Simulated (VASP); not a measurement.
VASP runs on TiCo (CsCl type) share one base input (PBE GGA, plane waves, VASP's PBE PAW potentials (set 64)) and change the settings named in each case.

**INCAR**
```
SYSTEM = TiCo
PREC = Accurate; ENCUT = 400; LREAL = .FALSE.
LASPH = .TRUE.
EDIFF = 1E-6; NELM = 100; ALGO = Normal
LMAXMIX = 4
ISMEAR = 1; SIGMA = 0.1
GGA = PE
ISIF = 2
LWAVE = .FALSE.; LCHARG = .FALSE.
```

POSCAR:
```
TiCo
1
    3.0114220000     0.0000000000     0.0000000000
    0.0000000000     3.0177400000     0.0000000000
    0.0000000000     0.0000000000     3.0244450000
Ti Co
1 1
Direct
  0.0000000000   0.0000000000   0.0000000000
  0.5309000000   0.5000000000   0.5000000000
```

**KPOINTS**
```
K-points
0
gamma
11 11 11
0 0 0
```

POTCAR, in this order: Ti_sv Co (PBE.64 set). Program: vasp_std.

```
change                      E(σ→0) (eV/atom)  largest force (eV/Å)  −TS (eV)
--------------------------  ----------------  --------------------  --------
base run                             -7.7916                 0.325    0.0004
SIGMA = 0.01                         -7.7917                 0.316    0.0000
ISMEAR = 2, SIGMA = 0.5              -7.7907                 0.339   -0.0096
SIGMA = 0.3                          -7.7910                 0.334   -0.0038
ISMEAR = 2, SIGMA = 0.2              -7.7915                 0.329    0.0005
SIGMA = 0.02                         -7.7917                 0.316    0.0000
ISMEAR = -1, SIGMA = 0.02            -7.7917                 0.324   -0.0036
ISMEAR = -5, SIGMA removed           -7.7913                 0.330    0.0000
ISMEAR = -4, SIGMA removed           -7.7755                 0.318    0.0000
```

Left out are runs that ran out of time, are held back, or changed the cell or the kind of run, fixed moments of cells without a moment, rows past the twelfth, gaps on odd meshes, pressures of charged cells and columns that move by less than the noise.

The compound is TiCo in the CsCl type structure. The cell was not relaxed at this level, it is distorted from the ideal structure. The run is not spin-polarised, so no magnetic state was tried. The electron count is odd and the run is not spin-polarised, which forces a metal.
